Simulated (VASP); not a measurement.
# GdCl3 (P6_3/m) in VASP: single point with LDA

Aim: the single point of GdCl3 with LDA.

Everything below comes from runs of VASP 6.6.1. Logs are shortened: lines on timing, memory, paths and dates and some standing lists are left out, and cuts for length are marked.

### 1 The cell of the first run

Symmetry: P6_3/m, No. 176, hexagonal system. Conventional cell: a = 7.264 Å, b = 7.264 Å, c = 4.217 Å, α = 90.00°, β = 90.00°, γ = 120.00°. Within 3.8 Å of Gd (site symmetry -6) lie 9 Cl at 2.86 to 2.87 Å. Within 3.8 Å of Cl (site symmetry m) lie 3 Gd at 2.86 to 2.87 Å and 8 Cl at 3.28 to 3.35 Å.

### 2 Single point, LDA, collinear spin, ferromagnetic start

INCAR

```
PREC     = Accurate       # precision mode
ENCUT    = 520            # plane-wave cutoff, eV
EDIFF    = 1E-6           # SCF threshold, eV
ISMEAR   = 0              # smearing method
SIGMA    = 0.05           # smearing width, eV
LREAL    = F              # projectors in reciprocal space
LASPH    = T              # aspherical terms in the spheres
NELM     = 150            # most SCF steps
ALGO     = Normal         # electronic algorithm
ISIF     = 2              # what is computed and relaxed
LWAVE    = F              # write WAVECAR
LCHARG   = T              # write CHGCAR
ISPIN    = 2              # spin polarisation
MAGMOM   = 7.7 7.7 0 0 0 0 0 0 # initial moments
LORBIT   = 11             # projections on sites
NUPDOWN  = 15.4           # fixed moment
LMAXMIX  = 6              # l up to which the mixer works
GGA      = CA             # functional
LELF     = T              # ELF
LVHAR    = T            
NBANDS   = 53             # bands
```

KPOINTS

```
regular mesh
0
Gamma
  3 3 5
```

POSCAR

```
GdCl3
1.0
    7.2643314200      0.0000000000      0.0000000000
   -3.6321657100      6.2910955500      0.0000000000
    0.0000000000      0.0000000000      4.2172747600
Gd Cl
2 6
Direct
    0.3333333333      0.6666666667      0.2500000000
    0.6666666667      0.3333333333      0.7500000000
    0.3858000000      0.3009000000      0.2500000000
    0.6991000000      0.0849000000      0.2500000000
    0.9151000000      0.6142000000      0.2500000000
    0.6142000000      0.6991000000      0.7500000000
    0.3009000000      0.9151000000      0.7500000000
    0.0849000000      0.3858000000      0.7500000000
```

Potentials or basis: VASP PAW PBE potentials, release 64 (Gd, Cl).

Command:

```sh
cat potpaw_PBE.64/Gd/POTCAR potpaw_PBE.64/Cl/POTCAR > POTCAR
mpirun -np 1 vasp_std > vasp.out
```

OUTCAR:

```text
PREC = Accurate
   ENCUT = 520
   EDIFF = 1E-6
   ISMEAR = 0
   LREAL = F
   LASPH = T
   NELM = 150
   ISIF = 2
   ISPIN = 2
   LORBIT = 11
   NUPDOWN = 15.4
   GGA = CA

 ion  position               nearest neighbor table
   1  0.333  0.667  0.250-   7 2.86   7 2.86   8 2.86   8 2.86   6 2.86   6 2.86   4 2.87   5 2.87
                             3 2.87
   2  0.667  0.333  0.750-   4 2.86   4 2.86   5 2.86   5 2.86   3 2.86   3 2.86   7 2.87   8 2.87
                             6 2.87
   3  0.386  0.301  0.250-   2 2.86   2 2.86   1 2.87
   4  0.699  0.085  0.250-   2 2.86   2 2.86   1 2.87
   5  0.915  0.614  0.250-   2 2.86   2 2.86   1 2.87
   6  0.614  0.699  0.750-   1 2.86   1 2.86   2 2.87
   7  0.301  0.915  0.750-   1 2.86   1 2.86   2 2.87
   8  0.085  0.386  0.750-   1 2.86   1 2.86   2 2.87

  LATTYP: Found a hexagonal cell.
 ALAT       =     7.2643314200
 C/A-ratio  =     0.5805454785

  Lattice vectors:

 A1 = (   7.2643314200,   0.0000000000,   0.0000000000)
 A2 = (  -3.6321657100,   6.2910955500,   0.0000000000)
 A3 = (   0.0000000000,   0.0000000000,   4.2172747600)

Analysis of symmetry for initial positions (statically):
=====================================================================
 Subroutine PRICEL returns:
 Original cell was already a primitive cell.

 Routine SETGRP: Setting up the symmetry group for a
 hexagonal supercell.

 Subroutine GETGRP returns: Found 12 space group operations
 (whereof  6 operations were pure point group operations)
 out of a pool of 24 trial point group operations.

The static configuration has the point symmetry S_6 .
 The point group associated with its full space group is C_6h.

Analysis of symmetry for dynamics (positions and initial velocities):
=====================================================================
 Subroutine PRICEL returns:
 Original cell was already a primitive cell.

 Routine SETGRP: Setting up the symmetry group for a
 hexagonal supercell.

 Subroutine GETGRP returns: Found 12 space group operations
 (whereof  6 operations were pure point group operations)
 out of a pool of 24 trial point group operations.

The dynamic configuration has the point symmetry S_6 .
 The point group associated with its full space group is C_6h.

Analysis of structural, dynamic, and magnetic symmetry:
=====================================================================
 Subroutine PRICEL returns:
 Original cell was already a primitive cell.

 Routine SETGRP: Setting up the symmetry group for a
 hexagonal supercell.

 Subroutine GETGRP returns: Found 12 space group operations
 (whereof  6 operations were pure point group operations)
 out of a pool of 24 trial point group operations.

The overall configuration has the point symmetry S_6 .
 The point group associated with its full space group is C_6h.

 Subroutine INISYM returns: Found 12 space group operations
 (whereof  6 operations are pure point group operations),
 and found     1 'primitive' translations

----------------------------------------------------------------------------------------

                                     Primitive cell

  volume of cell :     192.7320

  direct lattice vectors                    reciprocal lattice vectors
     7.264331420  0.000000000  0.000000000     0.137658918  0.079477413  0.000000000
    -3.632165710  6.291095550  0.000000000     0.000000000  0.158954826  0.000000000
     0.000000000  0.000000000  4.217274760     0.000000000  0.000000000  0.237119955

  length of vectors
     7.264331420  7.264331419  4.217274760     0.158954826  0.158954826  0.237119955

  position of ions in fractional coordinates (direct lattice)
     0.333333333  0.666666667  0.250000000
     0.666666667  0.333333333  0.750000000
     0.385800000  0.300900000  0.250000000
     0.699100000  0.084900000  0.250000000
     0.915100000  0.614200000  0.250000000
     0.614200000  0.699100000  0.750000000
     0.300900000  0.915100000  0.750000000
     0.084900000  0.385800000  0.750000000

  ion indices of the primitive-cell ions
[... 45 lines left out ...]
  0.333333  0.000000  0.400000     12.000000
  0.333333  0.333333  0.400000      4.000000
   k-points           NKPTS =      9   k-points in BZ     NKDIM =      9   number of bands    NBANDS=     53
   number of dos      NEDOS =    301   number of ions     NIONS =      8
   total plane-waves  NPLWV =  93312
   dimension x,y,z NGX =    54 NGY =   54 NGZ =   32
   dimension x,y,z NGXF=   108 NGYF=  108 NGZF=   64
   ions per type =               2   6
   NGX,Y,Z   is equivalent  to a cutoff of  12.36, 12.36, 12.61 a.u.
   NGXF,Y,Z  is equivalent  to a cutoff of  24.72, 24.72, 25.23 a.u.
 SYSTEM =  unknown system
   PREC   = accura    normal or accurate (medium, high low for compatibility)
   ISTART =      0    job   : 0-new  1-cont  2-samecut
   ICHARG =      2    charge: 1-file 2-atom 10-const
   ISPIN  =      2    spin polarized calculation?
   LNONCOLLINEAR =      F non collinear calculations
   LSORBIT =      F    spin-orbit coupling
   LASPH  =      T    aspherical Exc in radial PAW
   ENCUT  =  520.0 eV  38.22 Ry    6.18 a.u.  13.51 13.51  7.84*2*pi/ulx,y,z
   NELM   =    150;   NELMIN=  2; NELMDL= -5     # of ELM steps
   EDIFF  = 0.1E-05   stopping-criterion for ELM
   LREAL  =      F    real-space projection
[... 7 lines left out ...]
   TEBEG  =    0.0;   TEEND  =   0.0 temperature during run
   PSTRESS=    0.0 pullay stress
   NELECT =      78.0000    total number of electrons
   NUPDOWN=      15.4000    fix difference up-down
   EMIN   =  10.00;   EMAX   =-10.00  energy-range for DOS
   EFERMI =   0.00;   METHOD = LEGACY
   ISMEAR =     0;   SIGMA  =   0.05  broadening in eV -4-tet -1-fermi 0-gaus
   EFERMI_NEDOS =   21; number of points for ismear=-14 and -15
   IALGO  =     38    algorithm
   IMIX   =      4    mixing-type and parameters
     AMIX     =   0.40;   BMIX     =  1.00
     AMIX_MAG =   1.60;   BMIX_MAG =  1.00
  volume/ion in A,a.u.               =      24.09       162.58
  Fermi-wavevector in a.u.,A,eV,Ry     =   1.210938  2.288340 19.951173  1.466370
  Thomas-Fermi vector in A             =   2.346469
   LORBIT       =     11    0 simple, 1 ext, 2 COOP (PROOUT), +10 PAW based schemes
   GGA     = CA    functional components
   LHFCALC =     F    Hartree Fock is set to
   AEXX    =    0.0000 exact exchange contribution
   IVDW    =     0    specifies the selected vdW correction
   LEPSILON=     F    determine dielectric tensor
   LRPA    =     F    only Hartree local field effects (RPA)
 spin polarized calculation
 Gauss-broadening in eV      SIGMA  =   0.05
  energy-cutoff  :      520.00
  volume of cell :      192.73
 maximum number of plane-waves:      5236
 NGX is ok and might be reduce to    54
   NGX = 27   NGY = 27   NGZ = 15

 number of electron      77.9999985 magnetization      15.3999987

 Free energy of the ion-electron system (eV)
  ---------------------------------------------------
  ext. energy  EPLUGINS =         0.00000000
  ---------------------------------------------------
  free energy    TOTEN  =       -52.40928364 eV

  energy without entropy =      -52.39309642  energy(sigma->0) =      -52.40119003

 E-fermi :   0.5997     XC(G=0):  -9.7325

 val. band max:        5.5274798989   @ k =   0.3333   0.0000   0.2000
 cond. band min:       0.6363259011   @ k =   0.3333   0.3333   0.0000
 fundamental gap:     -4.8911539978
 Fermi energy:         5.5322271303

 spin component 1

 k-point     1 :       0.0000    0.0000    0.0000
  band No.  band energies     occupation
      1     -42.0197      1.00000
      2     -42.0175      1.00000
      3     -19.6361      1.00000
      4     -19.6361      1.00000
      5     -19.5631      1.00000
      6     -19.5631      1.00000
[... 475 lines left out ...]
     50       6.4104      0.00000
     51       6.5713      0.00000
 Fermi energy:         0.5996614651

 spin component 2

 k-point     1 :       0.0000    0.0000    0.0000
  band No.  band energies     occupation
      1     -39.0847      1.00000
      2     -39.0814      1.00000
      3     -17.5450      1.00000
      4     -17.5450      1.00000
      5     -17.4190      1.00000
      6     -17.4190      1.00000
[... 475 lines left out ...]
     50       7.2654      0.00000
     51       7.4199      0.00000
 [bands above 51 left out]

------------------------ aborting loop because EDIFF is reached ----------------------------------------

  FORCE on cell =-STRESS in cart. coord.  units (eV):
  Direction    XX          YY          ZZ          XY          YZ          ZX
  --------------------------------------------------------------------------------------
  -------------------------------------------------------------------------------------
  Total       -3.1875060     -3.1875060     -6.5354888      0.0000000      0.0000000      0.0000000
  in kB      -26.4976750    -26.4976750    -54.3293901      0.0000002      0.0000000      0.0000000
  external PRESSURE =     -35.7749134 kB  Pullay stress =       0.0000000 kB

 VOLUME and BASIS-vectors are now :
 -----------------------------------------------------------------------------
  energy-cutoff  :      520.00
  volume of cell :      192.73
      direct lattice vectors                 reciprocal lattice vectors
     7.264331420  0.000000000  0.000000000     0.137658918  0.079477413  0.000000000
    -3.632165710  6.291095550  0.000000000     0.000000000  0.158954826  0.000000000
     0.000000000  0.000000000  4.217274760     0.000000000  0.000000000  0.237119955

 POSITION                                       TOTAL-FORCE (eV/Angst)
 -----------------------------------------------------------------------------------
     -0.00000      4.19406      1.05432        -0.000000     -0.000000      0.000000
      3.63217      2.09703      3.16296         0.000000     -0.000000      0.000000
      1.70966      1.89299      1.05432         0.162027      0.173247      0.000000
      4.77012      0.53411      1.05432        -0.231050      0.053696     -0.000000
      4.41671      3.86399      1.05432         0.069023     -0.226943     -0.000000
      1.92251      4.39810      3.16296        -0.162027     -0.173247     -0.000000
     -1.13796      5.75698      3.16296         0.231050     -0.053696      0.000000
     -0.78455      2.42710      3.16296        -0.069023      0.226943      0.000000
 -----------------------------------------------------------------------------------
    total drift:                               -0.000001      0.000001     -0.000000

  FREE ENERGIE OF THE ION-ELECTRON SYSTEM (eV)
  ---------------------------------------------------
  free  energy   TOTEN  =       -52.4092836449 eV

  energy  without entropy=      -52.3930964190  energy(sigma->0) =      -52.40119003

 total charge

# of ion       s       p       d       f       tot
--------------------------------------------------
    1        2.007   5.576   0.489   7.001  15.073
    2        2.007   5.576   0.489   7.001  15.073
    3        1.588   3.457   0.000   0.000   5.045
    4        1.588   3.457   0.000   0.000   5.045
    5        1.588   3.457   0.000   0.000   5.045
    6        1.588   3.457   0.000   0.000   5.045
    7        1.588   3.457   0.000   0.000   5.045
    8        1.588   3.457   0.000   0.000   5.045
--------------------------------------------------
tot         13.543  31.895   0.978  14.001  60.418

 magnetization (x)

# of ion       s       p       d       f       tot
--------------------------------------------------
    1       -0.003  -0.061   0.183   6.841   6.960
    2       -0.003  -0.061   0.183   6.841   6.960
    3        0.003   0.087   0.000   0.000   0.090
    4        0.003   0.087   0.000   0.000   0.090
    5        0.003   0.087   0.000   0.000   0.090
    6        0.003   0.087   0.000   0.000   0.090
    7        0.003   0.087   0.000   0.000   0.090
    8        0.003   0.087   0.000   0.000   0.090
--------------------------------------------------
tot          0.013   0.398   0.366  13.683  14.460
```

It took 15 min on 1 thread of Intel Xeon Platinum 8259CL at 2.50GHz (Skylake/Cascade Lake), shared host; peak memory 0.35 GiB.

What came out:

```yaml
Free_energy: -52.4093 eV
Pressure: -3.6 GPa
Largest_force: 0.237 eV/Å
Net_moment: 15.40 μB per cell
Site_moments: Gd +6.96; Cl +0.09 μB
Valence_electrons_inside_the_program's_atomic_spheres: Gd 15.07; Cl 5.04
```

Forces on the atoms (eV/Å):
```
Gd   0.000  0.000  0.000
Gd   0.000  0.000  0.000
Cl   0.162  0.173  0.000
Cl  -0.231  0.054  0.000
Cl   0.069 -0.227  0.000
Cl  -0.162 -0.173  0.000
Cl   0.231 -0.054  0.000
Cl  -0.069  0.227  0.000
```

Caveat: the cell stands under tension; the PAW data sets were made with another functional, which shifts forces and pressure a little; spin-orbit coupling is left out, which moves the levels of the heavy elements; the total moment is fixed, so each spin has its own Fermi level and the state may be an excited one; semilocal functionals describe open f shells poorly, which spoils levels, moments and volumes. The state reached can hang on the start; a lower one may exist.
